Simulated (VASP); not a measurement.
Computed with LDA (Ceperley-Alder, Perdew-Zunger) with spin-orbit coupling, VASP's LDA PAW potentials (set 64) (plane waves; VASP).

A VASP calculation is set up with these files.

**POSCAR**
```
Ga2Cu
1
    2.7994400000     0.0000000000     0.0000000000
    0.0000000000     2.7994400000     0.0000000000
    0.0000000000     0.0000000000     5.8033400000
Ga Cu
2 1
Direct
  0.5000000000   0.5000000000   0.2843200000
  0.5000000000   0.5000000000   0.7156800000
  0.0000000000   0.0000000000   0.0000000000
```

**INCAR**
```
ALGO = Normal
EDIFF = 1E-6
ENCUT = 300
GGA_COMPAT = .FALSE.
ISIF = 2
ISMEAR = 0
LASPH = .TRUE.
LCHARG = .FALSE.
LMAXMIX = 4
LNONCOLLINEAR = .TRUE.
LORBIT = 11
LREAL = .FALSE.
LSORBIT = .TRUE.
LWAVE = .FALSE.
MAGMOM = 9*0.0
NELM = 100
PREC = Accurate
SIGMA = 0.136
SYSTEM = Ga2Cu
```

### KPOINTS
```
Automatic mesh
0
Gamma
8 8 4
0 0 0
```

POTCAR, in this order: Ga_d Cu (LDA.64 set). Program: vasp_ncl.

At this cut-off the stress carries a Pulay error, which pulls relaxed volumes low.

**Question.** Estimate the energy per atom (σ→0), pressure, largest force, band gap (on the k-mesh).

**Answer.** 
The energy per atom (σ→0) is -4.082 eV/atom, the band gap (on the k-mesh) is none (metal, semimetal or under 0.01 eV) and the pressure is -5.52 GPa. The largest force comes out as 0.144 eV/Å.

File OSZICAR:
```
...
DAV:   8    -0.122783877381E+02    0.27985E-01   -0.17369E+00  5708   0.213E+01    0.153E+00
DAV:   9    -0.122526248005E+02    0.25763E-01   -0.20712E-01  5272   0.730E+00    0.382E-01
DAV:  10    -0.122504625909E+02    0.21622E-02   -0.10627E-02  5688   0.143E+00    0.133E-01
DAV:  11    -0.122501679881E+02    0.29460E-03   -0.15023E-03  6064   0.593E-01    0.312E-02
DAV:  12    -0.122501609177E+02    0.70703E-05   -0.14444E-04  5728   0.171E-01    0.102E-02
DAV:  13    -0.122501613538E+02   -0.43612E-06   -0.14707E-05  5200   0.513E-02    0.402E-03
DAV:  14    -0.122501615053E+02   -0.15144E-06   -0.18796E-06  3520   0.207E-02
   1 F= -.12250162E+02 E0= -.12245766E+02  d E =-.879194E-02  mag=    -0.0000    -0.0000    -0.0000
```

The structure comes from a computed database's Ga2Cu entry (P4/mmm); how it stands against other phases isn't given here. The cell was not relaxed at this level. The run is one of a series of settings (GGA_COMPAT = .FALSE., LNONCOLLINEAR = .TRUE., LSORBIT = .TRUE., MAGMOM = 0.0 0.0 0.0 0.0 0.0 0.0 0.0 0.0 0.0, program vasp_ncl against the base run), some of them coarse on purpose.
